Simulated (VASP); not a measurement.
AlSb (relaxed from the zinc blende structure, space group F-43m) is relaxed at rising pressure, each step from the one before. Symmetry mostly holds the structure type, and other phases were not tried. The k-mesh is the same at every pressure shown.

Here is the system:

```cif
data_AlSb
_chemical_formula_sum 'Al1 Sb1'
_space_group_name_H-M_alt 'P 1'
_space_group_IT_number 1
_cell_length_a 4.36161
_cell_length_b 4.36161
_cell_length_c 4.36161
_cell_angle_alpha 60.000
_cell_angle_beta 60.000
_cell_angle_gamma 60.000
loop_
_space_group_symop_operation_xyz
  'x, y, z'
loop_
_atom_site_label
_atom_site_type_symbol
_atom_site_fract_x
_atom_site_fract_y
_atom_site_fract_z
_atom_site_occupancy
Al1 Al 0.00000 0.00000 0.00000 1
Sb1 Sb 0.25000 0.25000 0.25000 1
```

Method: PBEsol GGA, VASP's PBE PAW potentials (set 64) (plane waves; VASP 6.6.1). Run with 500 eV cut-off, 8×8×8 Γ-centred mesh, Gaussian smearing of 0.050 eV, potentials Al Sb.

Unless said otherwise, spin-orbit coupling is left out, though it shifts the bands of the heavy elements here.

```tsv
P (GPa)	V (Å³/atom)	H − H(0) (eV/atom)	space group	gap on the mesh (eV)	k-mesh
0	29.34	0.000	F-43m	1.14	8×8×8
5	27.15	0.879	F-43m	0.99	8×8×8
10	25.59	1.700	F-43m	0.86	8×8×8
20	(withheld)	(withheld)	F-43m	0.64	8×8×8
30	21.84	4.632	F-43m	0.45	8×8×8
45	(withheld)	(withheld)	F-43m	0.20	8×8×8
```

Complete the blanks.

- 20, V (Å³/atom): 23.39
- 20, H − H(0) (eV/atom): 3.223
- 45, V (Å³/atom): 20.13
- 45, H − H(0) (eV/atom): 6.592

Pressures at which the relaxation failed are left out.

The structure was generated: AlSb was put into the zinc blende type (F-43m), which is its phase at ambient pressure. Under strong compression real AlSb transforms to denser phases, so the high-pressure rows describe compressed zinc blende, not the stable phase.
